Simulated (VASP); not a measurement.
All values below come from r2SCAN meta-GGA, VASP's PBE PAW potentials (set 64) (plane waves; VASP).

VASP ran on this input.

**KPOINTS**
```
Automatic mesh
0
Gamma
3 3 3
0 0 0
```

POSCAR:
```
CsSnI3
1.0
  6.2409234231   0.0000000000   0.0000000000
  0.0000000000   6.2409234231   0.0000000000
  0.0000000000   0.0000000000   6.2409234231
Cs Sn I
1 1 3
Cart
  0.0000000000   0.0000000000   0.0000000000
  3.1204617115   3.1204617115   3.1204617115
  3.1204617115   0.0000000000   3.1204617115
  0.0000000000   3.1204617115   3.1204617115
  3.1204617115   3.1204617115   0.0000000000
```

INCAR:
```
# general
SYSTEM  = CsSnI3
PREC    = Accurate
ENCUT   = 400
LREAL   = .FALSE.   # projection in real space or not
LASPH   = .TRUE.   # aspherical one-centre terms

# electronic loop
EDIFF   = 1E-6
NELM    = 100   # most electronic steps
ALGO    = Normal   # blocked Davidson
LMAXMIX = 4
LMIXTAU = .TRUE.

# smearing
ISMEAR  = 0   # Gaussian
SIGMA   = 0.05   # width (eV)

# functional
METAGGA = R2SCAN

# ions
IBRION  = 2   # conjugate gradients
NSW     = 60
ISIF    = 3   # ions, shape and volume
EDIFFG  = -0.02

# output
LWAVE   = .FALSE.
LCHARG  = .FALSE.
```

POTCAR, in this order: Cs_sv Sn_d I (PBE.64 set). Program: vasp_std.

What VASP printed:

**OSZICAR**
```
       N       E                     dE             d eps       ncg     rms          rms(c)
DAV:   1     0.205343724513E+03    0.20534E+03   -0.16408E+04   208   0.129E+03
DAV:   2    -0.997251829025E+02   -0.30507E+03   -0.29948E+03   262   0.291E+02
DAV:   3    -0.135438359876E+03   -0.35713E+02   -0.35618E+02   250   0.115E+02
DAV:   4    -0.136594276841E+03   -0.11559E+01   -0.11544E+01   264   0.248E+01
DAV:   5    -0.136634212857E+03   -0.39936E-01   -0.39932E-01   326   0.427E+00    0.480E+00
DAV:   6    -0.132557438150E+03    0.40768E+01   -0.12888E+00   220   0.116E+01    0.397E+00
DAV:   7    -0.127267643805E+03    0.52898E+01   -0.16638E+00   220   0.708E+00    0.139E+00
DAV:   8    -0.128234380664E+03   -0.96674E+00   -0.47782E-01   240   0.397E+00    0.416E-01
DAV:   9    -0.128824907225E+03   -0.59053E+00   -0.24778E-01   212   0.305E+00    0.539E-01
DAV:  10    -0.128931342774E+03   -0.10644E+00   -0.22776E-01   208   0.417E+00    0.407E-01
DAV:  11    -0.128774267248E+03    0.15708E+00   -0.13499E-01   208   0.317E+00    0.184E-01
DAV:  12    -0.128835689898E+03   -0.61423E-01   -0.88950E-02   208   0.239E+00    0.262E-01
DAV:  13    -0.128839094879E+03   -0.34050E-02   -0.61481E-03   216   0.611E-01    0.131E-01
DAV:  14    -0.128874663049E+03   -0.35568E-01   -0.14502E-02   214   0.958E-01    0.538E-02
DAV:  15    -0.128874521668E+03    0.14138E-03   -0.70076E-03   212   0.705E-01    0.419E-02
DAV:  16    -0.128872655316E+03    0.18664E-02   -0.74397E-03   210   0.667E-01    0.724E-02
DAV:  17    -0.128876530121E+03   -0.38748E-02   -0.15780E-03   212   0.326E-01    0.502E-02
DAV:  18    -0.128877038311E+03   -0.50819E-03   -0.53412E-04   224   0.198E-01    0.392E-02
DAV:  19    -0.128877047620E+03   -0.93091E-05   -0.98438E-05   252   0.770E-02    0.458E-02
DAV:  20    -0.128876995049E+03    0.52571E-04   -0.85357E-06   218   0.246E-02    0.540E-02
DAV:  21    -0.128877041122E+03   -0.46073E-04   -0.63964E-06   198   0.218E-02    0.445E-02
DAV:  22    -0.128877089864E+03   -0.48742E-04   -0.10715E-04   216   0.968E-02    0.722E-03
DAV:  23    -0.128877106478E+03   -0.16615E-04   -0.15562E-05   214   0.311E-02    0.136E-02
DAV:  24    -0.128877111143E+03   -0.46644E-05   -0.23553E-06   164   0.168E-02    0.537E-03
DAV:  25    -0.128877113122E+03   -0.19797E-05   -0.13718E-06   138   0.114E-02    0.167E-03
DAV:  26    -0.128877113709E+03   -0.58672E-06   -0.65765E-07   136   0.577E-03
   1 F= -.12887711E+03 E0= -.12887711E+03  d E =-.128877E+03
       N       E                     dE             d eps       ncg     rms          rms(c)
DAV:   1    -0.129016668300E+03   -0.13956E+00   -0.31294E+00   242   0.156E+01    0.218E+00
DAV:   2    -0.128916360152E+03    0.10031E+00   -0.17738E-01   228   0.404E+00    0.900E-01
DAV:   3    -0.128886809493E+03    0.29551E-01   -0.90873E-02   266   0.252E+00    0.406E-01
DAV:   4    -0.128887595053E+03   -0.78556E-03   -0.98721E-03   212   0.706E-01    0.227E-01
DAV:   5    -0.128885351321E+03    0.22437E-02   -0.97187E-03   208   0.715E-01    0.128E-01
DAV:   6    -0.128888343122E+03   -0.29918E-02   -0.49125E-03   212   0.520E-01    0.391E-02
DAV:   7    -0.128888444612E+03   -0.10149E-03   -0.32179E-04   210   0.143E-01    0.112E-02
DAV:   8    -0.128888496524E+03   -0.51912E-04   -0.88354E-05   216   0.766E-02    0.987E-03
DAV:   9    -0.128888506903E+03   -0.10378E-04   -0.10480E-05   216   0.251E-02    0.336E-03
DAV:  10    -0.128888506621E+03    0.28175E-06   -0.71397E-06   196   0.209E-02
   2 F= -.12888851E+03 E0= -.12888851E+03  d E =-.113929E-01
       N       E                     dE             d eps       ncg     rms          rms(c)
DAV:   1    -0.128900082512E+03   -0.11576E-01   -0.26886E-01   242   0.468E+00    0.630E-01
DAV:   2    -0.128891635999E+03    0.84465E-02   -0.14944E-02   230   0.118E+00    0.262E-01
DAV:   3    -0.128889076039E+03    0.25600E-02   -0.77804E-03   264   0.744E-01    0.115E-01
DAV:   4    -0.128889217166E+03   -0.14113E-03   -0.83147E-04   214   0.207E-01    0.658E-02
DAV:   5    -0.128888959976E+03    0.25719E-03   -0.81591E-04   210   0.208E-01    0.377E-02
DAV:   6    -0.128889281422E+03   -0.32145E-03   -0.43914E-04   212   0.155E-01    0.114E-02
DAV:   7    -0.128889289973E+03   -0.85511E-05   -0.24986E-05   212   0.400E-02    0.354E-03
DAV:   8    -0.128889293072E+03   -0.30983E-05   -0.77880E-06   216   0.232E-02    0.312E-03
DAV:   9    -0.128889294123E+03   -0.10514E-05   -0.13019E-06   152   0.927E-03    0.109E-03
DAV:  10    -0.128889294015E+03    0.10800E-06   -0.67802E-07   136   0.692E-03
   3 F= -.12888929E+03 E0= -.12888929E+03  d E =-.121803E-01
```

OUTCAR:
```
------------------------ aborting loop because EDIFF is reached ----------------------------------------
  FORCE on cell =-STRESS in cart. coord.  units (eV):
  Direction    XX          YY          ZZ          XY          YZ          ZX
  --------------------------------------------------------------------------------------
  Total       -0.0237527     -0.0237527     -0.0237527      0.0000000      0.0000000     -0.0000000
  in kB       -0.1612354     -0.1612354     -0.1612354      0.0000000      0.0000000     -0.0000000
  external PRESSURE =      -0.1612354 kB  Pullay stress =       0.0000000 kB
  volume of cell :      236.03
      direct lattice vectors                 reciprocal lattice vectors
     6.179987049  0.000000000 -0.000000000     0.161812637 -0.000000000 -0.000000000
     0.000000000  6.179987049 -0.000000000    -0.000000000  0.161812637  0.000000000
     0.000000000  0.000000000  6.179987049     0.000000000  0.000000000  0.161812637
 POSITION                                       TOTAL-FORCE (eV/Angst)
 -----------------------------------------------------------------------------------
      0.00000      0.00000      0.00000        -0.000000      0.000000      0.000000
      3.08999      3.08999      3.08999         0.000000      0.000000      0.000000
      3.08999      0.00000      3.08999        -0.000000      0.000000      0.000000
      0.00000      3.08999      3.08999        -0.000000      0.000000      0.000000
      3.08999      3.08999     -0.00000        -0.000000      0.000000      0.000000
 -----------------------------------------------------------------------------------
    total drift:                                0.000000     -0.000000     -0.000000
  FREE ENERGIE OF THE ION-ELECTRON SYSTEM (eV)
  ---------------------------------------------------
  free  energy   TOTEN  =      -128.8892940149 eV

  energy  without entropy=     -128.8892940149  energy(sigma->0) =     -128.88929401

 reached required accuracy - stopping structural energy minimisation
```
(Selected blocks of OUTCAR.)

**CONTCAR**
```
CsSnI3
   1.00000000000000
     6.1799870493728646    0.0000000000000000   -0.0000000000000000
     0.0000000000000000    6.1799870493728646   -0.0000000000000000
     0.0000000000000000    0.0000000000000000    6.1799870493728646
  Cs              Sn              I
     1     1     3
Direct
     0.0000000000000000    0.0000000000000000    0.0000000000000000
     0.5000000000000000    0.5000000000000000    0.5000000000000000
     0.5000000000000000    0.0000000000000000    0.5000000000000000
     0.0000000000000000    0.5000000000000000    0.5000000000000000
     0.5000000000000000    0.5000000000000000    0.0000000000000000
```

Energy and stress use the plane-wave basis of the starting cell.

The compound is CsSnI3 in the cubic perovskite structure, the ideal cubic form; the compound distorts at low or room temperature. This run relaxes it. Symmetry was kept, so distortions that lower it aren't found. The start is the result of an earlier pass, yet the lattice constant still moves from 6.241 to 6.180 Å. So it isn't settled, though VASP reports the required accuracy: a basis kept from the starting cell can shift the minimum of so soft a crystal. A higher cutoff and further passes are needed before the final cell is taken as the r2SCAN value.
